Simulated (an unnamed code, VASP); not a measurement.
One calculation of WSO, two programs

```
CELL_PARAMETERS angstrom
2.99207 0.00000 0.00000
-1.49603 2.59121 0.00000
0.00000 0.00000 30.21242
ATOMIC_POSITIONS crystal
W 0.33333 0.66667 0.30307
O 0.66667 0.33333 0.34127
S 0.66667 0.33333 0.24934
```

Alike in both runs: task single point; functional r2SCAN; k mesh 6 × 6 × 1; no spin polarisation.

```csv
,VASP,unnamed code
version,VASP 6.6.1,unnamed code
potentials or method,"VASP PAW PBE potentials, release 64 (W_sv, O, S)",plane waves
plane-wave cutoff (eV),520,500
occupations,"methfessel-paxton of order 1, width 0.2 eV","cold, width 0.2 eV"
valence electrons in the cell,26,26
```

```tsv
	VASP	unnamed code	unnamed code less VASP
gap on the k mesh at the Fermi level (eV)	1.66	1.66	+0.001
rms of the force components (eV/Å)	0.085	0.004	-0.0804
```

Atom by atom the forces differ by 0.089 eV/Å (rms over components).

Caveats: the PAW data sets were made with another functional, which shifts forces and pressure a little (VASP); spin-orbit coupling is left out, which moves the levels of the heavy elements. r2SCAN opens gaps a little over a GGA but as a rule still falls short of measured ones.

Cost of the runs:

- unnamed code: 3.3 s of wall time on 4 threads of an Arm Neoverse V2, started by `dft run input.yaml --threads 4 --pin off --max-ram 4608MiB --backend cpu --events-out ev --progress --plain --runs-dir out`.

Each time is that of a single run on a shared host, so it is rough. A run may also have computed things that aren't shown. The unnamed code was a development build.
